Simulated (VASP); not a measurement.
Method: PBE GGA, VASP's PBE PAW potentials (set 64) (plane waves; VASP).

Input for VASP

File POSCAR:
```
C32Si31
1
    8.7583314357     0.0000000000     0.0000000000
    0.0000000000     8.7583314357    -0.0000000000
   -0.0000000000    -0.0000000000     8.7583314357
Si C
31 32
Direct
  0.5000000000   0.0000000000   0.0000000000
  0.7500000000   0.2500000000   0.0000000000
  0.7500000000   0.0000000000   0.2500000000
  0.0000000000   0.0000000000   0.0000000000
  0.2500000000   0.2500000000   0.0000000000
  0.5000000000   0.5000000000   0.0000000000
  0.7500000000   0.7500000000   0.0000000000
  0.2500000000   0.0000000000   0.2500000000
  0.4972140000   0.2450620000   0.2548990000
  0.7487510000   0.4986100000   0.2517380000
  0.5000000000   0.0000000000   0.5000000000
  0.7530920000   0.2478430000   0.5054840000
  0.7500000000   0.0000000000   0.7500000000
  0.0000000000   0.5000000000   0.0000000000
  0.2500000000   0.7500000000   0.0000000000
  0.0000000000   0.2500000000   0.2500000000
  0.2464360000   0.5025720000   0.2513470000
  0.5009670000   0.7511950000   0.2477850000
  0.0000000000   0.0000000000   0.5000000000
  0.2545540000   0.2490840000   0.5005970000
  0.7472710000   0.7453040000   0.5019940000
  0.2500000000   0.0000000000   0.7500000000
  0.4975690000   0.2508450000   0.7516880000
  0.7485470000   0.4992160000   0.7487720000
  0.0000000000   0.7500000000   0.2500000000
  0.0000000000   0.5000000000   0.5000000000
  0.2498400000   0.7453320000   0.4997760000
  0.0000000000   0.2500000000   0.7500000000
  0.2466570000   0.4957410000   0.7510680000
  0.5000840000   0.7450840000   0.7446970000
  0.0000000000   0.7500000000   0.7500000000
  0.6250000000   0.1250000000   0.1250000000
  0.8750000000   0.3750000000   0.1250000000
  0.8750000000   0.1250000000   0.3750000000
  0.1250000000   0.1250000000   0.1250000000
  0.3750000000   0.3750000000   0.1250000000
  0.6250000000   0.6250000000   0.1250000000
  0.8750000000   0.8750000000   0.1250000000
  0.3750000000   0.1250000000   0.3750000000
  0.6255350000   0.3803590000   0.3795560000
  0.8750000000   0.6250000000   0.3750000000
  0.6250000000   0.1250000000   0.6250000000
  0.8750000000   0.3750000000   0.6250000000
  0.8750000000   0.1250000000   0.8750000000
  0.1250000000   0.6250000000   0.1250000000
  0.3750000000   0.8750000000   0.1250000000
  0.1250000000   0.3750000000   0.3750000000
  0.3762130000   0.6271890000   0.3754630000
  0.6250000000   0.8750000000   0.3750000000
  0.1250000000   0.1250000000   0.6250000000
  0.3763920000   0.3803710000   0.6268990000
  0.6243910000   0.6218400000   0.6294230000
  0.8750000000   0.8750000000   0.6250000000
  0.3750000000   0.1250000000   0.8750000000
  0.6250000000   0.3750000000   0.8750000000
  0.8750000000   0.6250000000   0.8750000000
  0.1250000000   0.8750000000   0.3750000000
  0.1250000000   0.6250000000   0.6250000000
  0.3750000000   0.8750000000   0.6250000000
  0.1250000000   0.3750000000   0.8750000000
  0.3750000000   0.6250000000   0.8750000000
  0.6250000000   0.8750000000   0.8750000000
  0.1250000000   0.8750000000   0.8750000000
```

INCAR:
```
SYSTEM = C32Si31
PREC = Normal
ENCUT = 400
EDIFF = 1E-5
NELM = 100
ALGO = Fast
LREAL = Auto
LASPH = .TRUE.
ISMEAR = 0
SIGMA = 0.05
GGA = PE
LWAVE = .TRUE.
LCHARG = .FALSE.
NELMIN = 4
ISYM = 0
NELECT = 254.0
IBRION = 2
ISIF = 2
NSW = 60
EDIFFG = -0.03
```

### KPOINTS
```
Automatic
0
G
  1 1 1
```

POTCAR, in this order: Si C (PBE.64 set). Program: vasp_gam.

Output

OSZICAR:
```
...
   5 F= -.44807361E+03 E0= -.44803566E+03  d E =-.245409E+00
       N       E                     dE             d eps       ncg     rms          rms(c)
DAV:   1    -0.448180803501E+03   -0.10719E+00   -0.20471E+01   336   0.103E+01    0.149E+00
RMM:   2    -0.448529499786E+03   -0.34870E+00   -0.45577E-01   320   0.141E+00    0.469E+00
RMM:   3    -0.448195037124E+03    0.33446E+00   -0.90285E-02   321   0.625E-01    0.171E+00
RMM:   4    -0.448190912463E+03    0.41247E-02   -0.29173E-02   335   0.304E-01    0.111E+00
RMM:   5    -0.448189454129E+03    0.14583E-02   -0.22589E-02   324   0.259E-01    0.138E+00
RMM:   6    -0.448188011034E+03    0.14431E-02   -0.61364E-03   325   0.150E-01    0.130E+00
RMM:   7    -0.448201945682E+03   -0.13935E-01   -0.14502E-02   343   0.167E-01    0.214E+00
RMM:   8    -0.448180048164E+03    0.21898E-01   -0.45570E-03   326   0.107E-01    0.188E-01
RMM:   9    -0.448180740751E+03   -0.69259E-03   -0.56456E-04   321   0.483E-02    0.230E-01
RMM:  10    -0.448180598440E+03    0.14231E-03   -0.40460E-04   324   0.296E-02    0.602E-02
RMM:  11    -0.448180613263E+03   -0.14822E-04   -0.45530E-05   231   0.149E-02    0.631E-02
RMM:  12    -0.448180612258E+03    0.10045E-05   -0.15324E-05   202   0.740E-03
   6 F= -.44818061E+03 E0= -.44814252E+03  d E =-.107004E+00
       N       E                     dE             d eps       ncg     rms          rms(c)
DAV:   1    -0.448180663380E+03   -0.50117E-04   -0.10746E-02   392   0.231E-01    0.405E-02
RMM:   2    -0.448181190457E+03   -0.52708E-03   -0.28914E-04   320   0.339E-02    0.349E-01
RMM:   3    -0.448180647718E+03    0.54274E-03   -0.84855E-05   282   0.180E-02    0.180E-02
RMM:   4    -0.448180681709E+03   -0.33991E-04   -0.24661E-05   208   0.964E-03    0.615E-02
RMM:   5    -0.448180664791E+03    0.16918E-04   -0.75268E-06   188   0.504E-03    0.878E-03
RMM:   6    -0.448180668860E+03   -0.40690E-05   -0.46502E-06   184   0.390E-03
   7 F= -.44818067E+03 E0= -.44814257E+03  d E =-.107061E+00
       N       E                     dE             d eps       ncg     rms          rms(c)
DAV:   1    -0.448212219376E+03   -0.31555E-01   -0.76623E+00   328   0.674E+00    0.101E+00
RMM:   2    -0.448398683817E+03   -0.18646E+00   -0.18943E-01   321   0.892E-01    0.416E+00
RMM:   3    -0.448229259324E+03    0.16942E+00   -0.47068E-02   323   0.407E-01    0.190E+00
RMM:   4    -0.448211827944E+03    0.17431E-01   -0.11851E-02   327   0.202E-01    0.480E-01
RMM:   5    -0.448220001137E+03   -0.81732E-02   -0.99411E-03   327   0.161E-01    0.140E+00
RMM:   6    -0.448209815364E+03    0.10186E-01   -0.42928E-03   323   0.111E-01    0.435E-01
RMM:   7    -0.448210629632E+03   -0.81427E-03   -0.21284E-03   323   0.798E-02    0.554E-01
RMM:   8    -0.448209415371E+03    0.12143E-02   -0.60949E-04   324   0.441E-02    0.197E-01
RMM:   9    -0.448209283866E+03    0.13151E-03   -0.93386E-05   302   0.215E-02    0.188E-02
RMM:  10    -0.448209289856E+03   -0.59899E-05   -0.26468E-05   212   0.101E-02
   8 F= -.44820929E+03 E0= -.44817105E+03  d E =-.286210E-01
       N       E                     dE             d eps       ncg     rms          rms(c)
DAV:   1    -0.448209399283E+03   -0.11542E-03   -0.25141E-02   392   0.387E-01    0.616E-02
RMM:   2    -0.448210412725E+03   -0.10134E-02   -0.70228E-04   321   0.532E-02    0.472E-01
RMM:   3    -0.448209361427E+03    0.10513E-02   -0.17170E-04   319   0.258E-02    0.298E-02
RMM:   4    -0.448209444313E+03   -0.82886E-04   -0.64475E-05   253   0.141E-02    0.112E-01
RMM:   5    -0.448209385149E+03    0.59164E-04   -0.22278E-05   204   0.834E-03    0.145E-02
RMM:   6    -0.448209392927E+03   -0.77779E-05   -0.91140E-06   193   0.562E-03
   9 F= -.44820939E+03 E0= -.44817116E+03  d E =-.287241E-01
       N       E                     dE             d eps       ncg     rms          rms(c)
DAV:   1    -0.448218009354E+03   -0.86242E-02   -0.19984E+00   328   0.356E+00    0.636E-01
RMM:   2    -0.448310478231E+03   -0.92469E-01   -0.75377E-02   320   0.552E-01    0.306E+00
RMM:   3    -0.448228213932E+03    0.82264E-01   -0.19575E-02   321   0.269E-01    0.152E+00
RMM:   4    -0.448218469270E+03    0.97447E-02   -0.60313E-03   332   0.139E-01    0.266E-01
RMM:   5    -0.448218245783E+03    0.22349E-03   -0.26867E-03   326   0.958E-02    0.248E-01
RMM:   6    -0.448219332174E+03   -0.10864E-02   -0.11464E-03   323   0.592E-02    0.542E-01
RMM:   7    -0.448218353273E+03    0.97890E-03   -0.88205E-04   325   0.525E-02    0.311E-01
RMM:   8    -0.448217972412E+03    0.38086E-03   -0.21517E-04   320   0.278E-02    0.673E-02
RMM:   9    -0.448217964682E+03    0.77298E-05   -0.62065E-05   281   0.154E-02
  10 F= -.44821796E+03 E0= -.44817960E+03  d E =-.857176E-02
       N       E                     dE             d eps       ncg     rms          rms(c)
DAV:   1    -0.448218149242E+03   -0.17683E-03   -0.32464E-02   360   0.454E-01    0.872E-02
RMM:   2    -0.448220740897E+03   -0.25917E-02   -0.13775E-03   320   0.720E-02    0.759E-01
RMM:   3    -0.448218062829E+03    0.26781E-02   -0.42655E-04   321   0.392E-02    0.439E-02
RMM:   4    -0.448218221636E+03   -0.15881E-03   -0.11124E-04   292   0.203E-02    0.133E-01
RMM:   5    -0.448218141238E+03    0.80398E-04   -0.33620E-05   228   0.111E-02    0.201E-02
RMM:   6    -0.448218155915E+03   -0.14676E-04   -0.20033E-05   203   0.821E-03    0.585E-02
RMM:   7    -0.448218140965E+03    0.14949E-04   -0.62432E-06   186   0.472E-03    0.137E-02
RMM:   8    -0.448218140683E+03    0.28169E-06   -0.14238E-06   164   0.257E-03
  11 F= -.44821814E+03 E0= -.44817979E+03  d E =-.874776E-02
       N       E                     dE             d eps       ncg     rms          rms(c)
DAV:   1    -0.448220466444E+03   -0.23255E-02   -0.44493E-01   328   0.174E+00    0.313E-01
RMM:   2    -0.448250154562E+03   -0.29688E-01   -0.17265E-02   321   0.248E-01    0.227E+00
RMM:   3    -0.448220138884E+03    0.30016E-01   -0.59311E-03   322   0.134E-01    0.401E-01
RMM:   4    -0.448220395212E+03   -0.25633E-03   -0.11037E-03   328   0.660E-02    0.184E-01
RMM:   5    -0.448220166106E+03    0.22911E-03   -0.51291E-04   322   0.429E-02    0.506E-02
RMM:   6    -0.448220270545E+03   -0.10444E-03   -0.30658E-04   322   0.307E-02    0.162E-01
RMM:   7    -0.448220157366E+03    0.11318E-03   -0.60479E-05   261   0.154E-02    0.309E-02
RMM:   8    -0.448220155196E+03    0.21701E-05   -0.22453E-05   205   0.859E-03
  12 F= -.44822016E+03 E0= -.44818175E+03  d E =-.201451E-02
       N       E                     dE             d eps       ncg     rms          rms(c)
DAV:   1    -0.448220178864E+03   -0.21498E-04   -0.34312E-03   392   0.152E-01    0.301E-02
RMM:   2    -0.448220506846E+03   -0.32798E-03   -0.15688E-04   321   0.220E-02    0.270E-01
RMM:   3    -0.448220165051E+03    0.34180E-03   -0.60777E-05   251   0.133E-02    0.123E-02
RMM:   4    -0.448220183308E+03   -0.18256E-04   -0.12246E-05   191   0.689E-03    0.413E-02
RMM:   5    -0.448220175890E+03    0.74173E-05   -0.32950E-06   176   0.350E-03
  13 F= -.44822018E+03 E0= -.44818177E+03  d E =-.203521E-02
       N       E                     dE             d eps       ncg     rms          rms(c)
DAV:   1    -0.448220701179E+03   -0.51787E-03   -0.87605E-02   328   0.780E-01    0.119E-01
RMM:   2    -0.448224479250E+03   -0.37781E-02   -0.25834E-03   320   0.105E-01    0.880E-01
RMM:   3    -0.448220579167E+03    0.39001E-02   -0.66435E-04   321   0.514E-02    0.541E-02
RMM:   4    -0.448220877953E+03   -0.29879E-03   -0.22595E-04   321   0.278E-02    0.214E-01
RMM:   5    -0.448220662448E+03    0.21551E-03   -0.84207E-05   288   0.169E-02    0.291E-02
RMM:   6    -0.448220672666E+03   -0.10219E-04   -0.37978E-05   242   0.116E-02    0.395E-02
RMM:   7    -0.448220667753E+03    0.49139E-05   -0.84194E-06   193   0.569E-03
  14 F= -.44822067E+03 E0= -.44818223E+03  d E =-.491862E-03
```

OUTCAR:
```
------------------------ aborting loop because EDIFF is reached ----------------------------------------
  FORCE on cell =-STRESS in cart. coord.  units (eV):
  Direction    XX          YY          ZZ          XY          YZ          ZX
  --------------------------------------------------------------------------------------
  Total       22.3617412     21.8109201     22.4327007     -0.0867640     -0.0411163      0.0375491
  in kB       53.3276039     52.0140225     53.4968260     -0.2069121     -0.0980530      0.0895460
  external PRESSURE =      52.9461508 kB  Pullay stress =       0.0000000 kB
  volume of cell :      671.84
      direct lattice vectors                 reciprocal lattice vectors
     8.758331436  0.000000000  0.000000000     0.114176999  0.000000000  0.000000000
     0.000000000  8.758331436  0.000000000     0.000000000  0.114176999  0.000000000
     0.000000000  0.000000000  8.758331436     0.000000000  0.000000000  0.114176999
  FREE ENERGIE OF THE ION-ELECTRON SYSTEM (eV)
  ---------------------------------------------------
  free  energy   TOTEN  =      -448.2206677525 eV

  energy  without entropy=     -448.1437971394  energy(sigma->0) =     -448.18223245

 reached required accuracy - stopping structural energy minimisation
```
(Selected blocks of OUTCAR.)

CONTCAR:
```
C32Si31
   1.00000000000000
     8.7583314357000006    0.0000000000000000    0.0000000000000000
     0.0000000000000000    8.7583314357000006    0.0000000000000000
     0.0000000000000000    0.0000000000000000    8.7583314357000006
  Si              C
    31    32
Direct
     0.4999373327501540    0.9998617281240878    0.0002413688129847
     0.7495606817715245    0.2500484109233875    0.0007897061488794
     0.7494924253777769    0.9999544425467435    0.2508084495891374
     0.9998954308284911    0.9997760761948695    0.0003666599729761
     0.2502547911287735    0.2500473967231219    0.0000098640723551
     0.4999162265021093    0.4997498331300767    0.0003773422138755
     0.7495594123573092    0.7494860592009729    0.9998212734593903
     0.2503131684763034    0.9996665057614764    0.2507718772446012
     0.5012451651514527    0.2520002320692816    0.2525124868678842
     0.7480646703723698    0.4985517946832363    0.2521576339781716
     0.4999598969516382    0.9997276036450601    0.5003637191444140
     0.7478663859820833    0.2520777219615897    0.4990689172886410
     0.7494142192281521    0.9996193376822817    0.7498663899658421
     0.9998478462240967    0.4997843185657315    0.0003496848276834
     0.2501846551256349    0.7495357558681343    0.0007199158801363
     0.9995814390342891    0.2501610658480508    0.2507039319616303
     0.2517127972808052    0.5011237362722087    0.2520108824098720
     0.4985925197455635    0.7477267950821943    0.2521438626090722
     0.9998906717279598    0.9997807545213170    0.5002932975678746
     0.2519389266722182    0.2520639002857387    0.5017081705962519
     0.7477353332467087    0.7473799332912113    0.5016937062393603
     0.2504473427739289    0.9998772182420859    0.7498001907055050
     0.4985268180810474    0.2520731352392946    0.7483536788935637
     0.7482136144268576    0.5008876289003520    0.7486121250925792
     0.0001628690486669    0.7494776287358683    0.2506754747145897
     0.9999436397715025    0.4997662589525118    0.5003295578134529
     0.2519495059166804    0.7475301458280494    0.4988460611941754
     0.0003319277004996    0.2499482917796857    0.7500659124170187
     0.2516215600504639    0.4985269466820858    0.7486165282278288
     0.5011975619932181    0.7473549461390043    0.7483318399281081
     0.9995175940959997    0.7494833811824877    0.7498664634841690
     0.6246507295062960    0.1234732464752290    0.1243667211043770
     0.8761368460376781    0.3750379031860073    0.1241420904602082
     0.8759774324845840    0.1235870063323629    0.3755962393349395
     0.1249120618597318    0.1247535886442724    0.1254172144215375
     0.3746050587777687    0.3744191035996678    0.1253239349390515
     0.6252495991617677    0.6251413274242111    0.1251786697209343
     0.8748226814920176    0.8747885074058684    0.1253454026005653
     0.3747131620548328    0.1250275192590598    0.3752778341392645
     0.6376580484255076    0.3625336410991341    0.3626364042573400
     0.8749178380659128    0.6250359119863911    0.3750806139165598
     0.6250317558864856    0.1251229802385487    0.6255615561213426
     0.8751336838969681    0.3743724943107954    0.6257384168159331
     0.8748502619546265    0.1246680104001806    0.8754005889187146
     0.1235223088607430    0.6246239648216717    0.1240614077268803
     0.3751067476219375    0.8762219071101198    0.1241938802933651
     0.1249365503088593    0.3745485411671822    0.3750070827242362
     0.3621600911424093    0.6372578682496901    0.3621755866571174
     0.6250969347165237    0.8744575792706352    0.3751873065519731
     0.1239297931089640    0.1234515323526654    0.6251043173034666
     0.3620411870805497    0.3626337609918022    0.6382418749290142
     0.6376667684641073    0.6367817082240710    0.6382185599061991
     0.8758181638428136    0.8759906947000807    0.6250280497462711
     0.3751516431497067    0.1235490971450846    0.8763153596951848
     0.6252528694497684    0.3744145927722138    0.8755027917362778
     0.8762073837868087    0.6245125860185446    0.8764831544991752
     0.1238015031191117    0.8760186066197696    0.3755078500245472
     0.1248744878306035    0.6250945780574788    0.6256069105382218
     0.3748201548094071    0.8743114482659384    0.6254441802906544
     0.1236235282503472    0.3749375172946811    0.8766818444245893
     0.3744932864255393    0.6250311377651464    0.8755687609869254
     0.6245756299036826    0.8759651814288520    0.8762562311017182
     0.1248983787296672    0.8748344733204383    0.8752581907914123
```

At this cut-off the stress carries a Pulay error, which pulls relaxed volumes low. The cell is charged, with a uniform compensating background. The supercell is sampled at Γ alone, which is coarse: total energies, pressure and levels can be off, energies of defects by several tenths of an eV.

The cell is a supercell with a defect, built from SiC (zinc blende): vac_Si, charge -2. The run is not spin-polarised, so no state with unpaired spins was tried.
